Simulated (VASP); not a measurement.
Set up this calculation in VASP 6.6.1, as the native input.

```yaml
Task: single point
Functional: PBE
Potentials_or_basis: VASP PAW PBE potentials, release 64 (Si, B)
Cutoff: 520 eV
k_mesh: 18 × 18 × 1
Occupations: gaussian, width 0.1 eV
Spin: no spin polarisation
Dipole_correction: yes
Further_INCAR_settings: ALGO = Normal; EDIFF = 1e-06; NBANDS = 12
```

The structure of SiB2 lies in POSCAR:

```
SiB2
1.0
    2.9512539562      0.0000000000      0.0000000000
   -1.4756269781      2.5558608991      0.0000000000
    0.0000000000      0.0000000000     26.8503959036
Si B
1 2
Direct
    0.0000000000      0.0000000000      0.3131564903
    0.3333333333      0.6666666667      0.2569293951
    0.6666666667      0.3333333333      0.2569293951
```

The cell was built by a generator and needn't be a form met in nature.

The cell isn't the ideal one: species swapped into a sheet of the MB2-top type.

The input as run:

INCAR

```
SYSTEM = SiB2
ALGO = Normal
DIPOL = 0.5 0.5 0.276
EDIFF = 1E-6
ENCUT = 520
GGA = PE
IDIPOL = 3
ISIF = 2
ISMEAR = 0
LASPH = .True.
LCHARG = .False.
LDIPOL = .True.
LREAL = .False.
LWAVE = .False.
NBANDS = 12
NELM = 100
PREC = Accurate
SIGMA = 0.1
```

KPOINTS

```
k-points
0
Gamma
  18 18 1
  0 0 0
```

Potentials or basis: VASP PAW PBE potentials, release 64 (Si, B).

Run with:

```bash
$ cat potpaw_PBE.64/Si/POTCAR potpaw_PBE.64/B/POTCAR > POTCAR
$ mpirun -np 1 vasp_std > vasp.out
```

Results of the run:

```yaml
Largest_force: 0.020 eV/Å
Band_gap_on_the_k_mesh: none (metal or under the smearing width)
```

Run time: 89 s on 1 thread of Intel(R) Xeon(R) Platinum 8488C (Sapphire Rapids), on a shared host, peak memory 0.34 GiB.
